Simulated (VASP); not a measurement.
Method: RPBE GGA, VASP's PBE PAW potentials (set 64) (plane waves; VASP).

Input for VASP

POSCAR:
```
Cd atom
1
   12.0000000000     0.0000000000     0.0000000000
    0.0000000000    12.5000000000     0.0000000000
    0.0000000000     0.0000000000    13.0000000000
Cd
1
Direct
  0.0000000000   0.0000000000   0.0000000000
```

### INCAR
```
! general
SYSTEM  = Cd atom
PREC    = Normal
ENCUT   = 520
LREAL   = .FALSE.
LASPH   = .TRUE.
ISYM    = 0

! electronic loop
EDIFF   = 1E-6
NELM    = 200
ALGO    = All
LMAXMIX = 4

! smearing
ISMEAR  = 0
SIGMA   = 0.01

! functional
GGA     = RP

! spin
ISPIN   = 2
MAGMOM  = 0
NUPDOWN = 0

! output
LWAVE   = .FALSE.
LCHARG  = .FALSE.
LORBIT  = 10
```

### KPOINTS
```
Automatic mesh
0
Gamma
1 1 1
0 0 0
```

POTCAR, in this order: Cd (PBE.64 set). Program: vasp_gam. Read from the step before: WAVECAR.

Output

**OUTCAR**
```
 ion  position               nearest neighbor table
   1  0.000  0.000  0.000-
 Subroutine IBZKPT returns following result:
 Found      1 irreducible k-points:

 Following reciprocal coordinates:
            Coordinates               Weight
  0.000000  0.000000  0.000000      1.000000
   k-points           NKPTS =      1   k-points in BZ     NKDIM =      1   number of bands    NBANDS=     10
   number of dos      NEDOS =    301   number of ions     NIONS =      1
   total plane-waves  NPLWV = 392000
   dimension x,y,z NGX =    70 NGY =   70 NGZ =   80
   dimension x,y,z NGXF=   140 NGYF=  140 NGZF=  160
   ions per type =               1
   PREC   = normal    normal or accurate (medium, high low for compatibility)
   ISTART =      1    job   : 0-new  1-cont  2-samecut
   ICHARG =      0    charge: 1-file 2-atom 10-const
   ISPIN  =      2    spin polarized calculation?
   LNONCOLLINEAR =      F non collinear calculations
   LSORBIT =      F    spin-orbit coupling
   INIWAV =      1    electr: 0-lowe 1-rand  2-diag
   ENCUT  =  520.0 eV  38.22 Ry    6.18 a.u.  22.31 23.24 24.17*2*pi/ulx,y,z
   NELM   =    200;   NELMIN=  2; NELMDL=  0     # of ELM steps
   EDIFF  = 0.1E-05   stopping-criterion for ELM
   LREAL  =      F    real-space projection
...
```

### OSZICAR
```
       N       E                     dE             d eps       ncg     rms           ort
SDA:   1    -0.912918175254E-02   -0.91292E-02    0.00000E+00    10   0.805E-02   0.000E+00
CGA:   2    -0.109338405355E-01   -0.18047E-02   -0.18066E-02    10   0.216E-02  -0.840E-04
CGA:   3    -0.114120241185E-01   -0.47818E-03   -0.47783E-03    10   0.270E-03   0.194E-04
CGA:   4    -0.115377014542E-01   -0.12568E-03   -0.12558E-03    10   0.861E-04   0.425E-06
CGA:   5    -0.115691127635E-01   -0.31411E-04   -0.32505E-04    10   0.298E-04  -0.736E-05
CGA:   6    -0.115748380776E-01   -0.57253E-05   -0.58144E-05    10   0.500E-05   0.281E-05
CGA:   7    -0.115763805729E-01   -0.15425E-05   -0.15215E-05    10   0.138E-05   0.579E-06
SDA:   8    -0.115768569817E-01   -0.47641E-06   -0.71344E-06    10   0.154E-05  -0.109E-05
   1 F= -.11576857E-01 E0= -.11576857E-01  d E =-.713415E-24  mag=    -0.0000
```

**OUTCAR**
```
------------------------ aborting loop because EDIFF is reached ----------------------------------------
  FORCE on cell =-STRESS in cart. coord.  units (eV):
  Direction    XX          YY          ZZ          XY          YZ          ZX
  --------------------------------------------------------------------------------------
  Total        0.0023029     -0.0023576      0.0000824      0.0000000     -0.0000000      0.0000000
  in kB        0.0018921     -0.0019371      0.0000677      0.0000000     -0.0000000      0.0000000
  external PRESSURE =       0.0000076 kB  Pullay stress =       0.0000000 kB
  volume of cell :     1950.00
      direct lattice vectors                 reciprocal lattice vectors
    12.000000000  0.000000000  0.000000000     0.083333333  0.000000000  0.000000000
     0.000000000 12.500000000  0.000000000     0.000000000  0.080000000  0.000000000
     0.000000000  0.000000000 13.000000000     0.000000000  0.000000000  0.076923077
 POSITION                                       TOTAL-FORCE (eV/Angst)
 -----------------------------------------------------------------------------------
      0.00000      0.00000      0.00000         0.000000      0.000001     -0.000000
 -----------------------------------------------------------------------------------
    total drift:                                0.000000      0.000001     -0.000000
  FREE ENERGIE OF THE ION-ELECTRON SYSTEM (eV)
  ---------------------------------------------------
  free  energy   TOTEN  =        -0.0115768570 eV

  energy  without entropy=       -0.0115768570  energy(sigma->0) =       -0.01157686

 total charge

# of ion       s       p       d       tot
------------------------------------------
    1        0.778   0.000   9.522  10.300

 magnetization (x)

# of ion       s       p       d       tot
------------------------------------------
    1       -0.000   0.000   0.000  -0.000
```
(Selected blocks of OUTCAR.)

OUTCAR:
```
 val. band max:       -5.4695110642   @ k =   0.0000   0.0000   0.0000

 cond. band min:      -1.0804976916   @ k =   0.0000   0.0000   0.0000


 Fermi energy:        -5.3971744696

 spin component 1

 k-point     1 :       0.0000    0.0000    0.0000
  band No.  band energies     occupation
      1     -11.6144      1.00000
      2     -11.6143      1.00000
      3     -11.6143      1.00000
      4     -11.6143      1.00000
      5     -11.6143      1.00000
      6      -5.4695      1.00000
      7      -1.0805      0.00000
      8      -1.0762      0.00000
      9      -1.0707      0.00000
     10      -0.1992      0.00000

 Fermi energy:        -5.3971744696

 spin component 2

 k-point     1 :       0.0000    0.0000    0.0000
  band No.  band energies     occupation
      1     -11.6144      1.00000
      2     -11.6143      1.00000
      3     -11.6143      1.00000
      4     -11.6143      1.00000
      5     -11.6143      1.00000
      6      -5.4695      1.00000
      7      -1.0805      0.00000
      8      -1.0762      0.00000
      9      -1.0707      0.00000
     10      -0.1993      0.00000
```

The atom is in its closed-shell ground state, with 4d and 5s filled and no moment.

The cell is a free atom in a box.
